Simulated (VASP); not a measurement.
```
CELL_PARAMETERS angstrom
      2.93729     0.00000     0.00000
      0.00000     2.79370     0.00000
      0.00000     0.00000     2.82965
ATOMIC_POSITIONS crystal
  Al 0.50000 0.50000 0.50000
  Co 0.03266 0.00000 0.00000
```

The base run (VASP): PBE GGA, plane waves, VASP's PBE PAW potentials (set 64). Numerical set-up: 400 eV cut-off, 11×12×12 Γ-centred mesh, first-order Methfessel-Paxton smearing of 0.10 eV, potentials Al Co.

One setting is varied; ΔE counts from the base run. The base run took about 20 core-seconds. Costs are core time on shared hosts, one run each; read them as rough ratios.

Pressures at a finite cut-off, here 400 eV, hold a Pulay part, which wasn't tested here.

```
setting      cost over the base run  electronic steps  bands  ΔE (meV/atom)  pressure (GPa)
-----------  ----------------------  ----------------  -----  -------------  --------------
NBANDS = 7     within a factor of 2                13      7            0.0            0.46
NBANDS = 8     within a factor of 2                13      8            0.0            0.46
base run                  reference                13     10            0.0            0.46
NBANDS = 14    within a factor of 2                13     14            0.0            0.45
NBANDS = 20    within a factor of 2                13     20            0.0            0.44
```

Left out are runs that failed, have no time on record or changed the cell.

The compound is CoAl in the CsCl type structure. The cell was not relaxed at this level, it is distorted from the ideal structure.
